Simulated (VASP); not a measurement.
Here is the system:

```yaml
crystal:
  lattice:
    - [3.96431, 0.00000, 0.00000]
    - [0.00000, 3.96431, 0.00000]
    - [0.00000, 0.00000, 3.96431]
  atoms:
    - { symbol: Tl, position: [0.00000, 0.00000, 0.00000] }
    - { symbol: Br, position: [0.50000, 0.50000, 0.50000] }
```

Method: MS2 meta-GGA, VASP's PBE PAW potentials (set 64) (plane waves; VASP 6.6.1). Numerical set-up: 520 eV cut-off, 8×8×8 Γ-centred mesh, tetrahedra with Blöchl corrections, potentials Tl_d Br.

Unless said otherwise, spin-orbit coupling is left out, though it shifts the bands of the heavy elements here.

### Question
Give the energies of bands 7 to 13 at the high-symmetry points, in eV from the valence-band maximum.

### Answer

| band | Γ | X | M | R |
|---|---|---|---|---|
| 7 | -4.53 | -5.59 | -3.62 | -2.57 |
| 8 | -1.48 | -0.98 | -3.13 | -2.11 |
| 9 | -1.48 | -0.98 | -3.13 | -2.11 |
| 10 | -1.48 | 0.00 | -0.89 | -2.11 |
| 11 | 7.22 | 2.01 | 4.96 | 2.19 |
| 12 | 7.22 | 5.96 | 4.96 | 2.19 |
| 13 | 7.43 | 5.96 | 7.58 | 2.19 |

The gap is direct, 2.01 eV, from the valence maximum at X to the conduction minimum at X.

The compound is TlBr in the CsCl type structure. It was relaxed first.
